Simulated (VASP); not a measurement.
All values below come from r2SCAN meta-GGA, VASP's PBE PAW potentials (set 64) (plane waves; VASP). Each cell was relaxed at this level, without spin-orbit coupling.

Task: Which of these comes out without a gap?
A) MgF2, P4_2/mnm (136)
B) BaO, Fm-3m (225)
C) CsBr, Pm-3m (221)
D) RuO2, P4_2/mnm (136)

Result: D, RuO2, P4_2/mnm (136). The others have gaps of 2.39 eV (BaO, Fm-3m (225)), 5.18 eV (CsBr, Pm-3m (221)), 8.11 eV (MgF2, P4_2/mnm (136)).
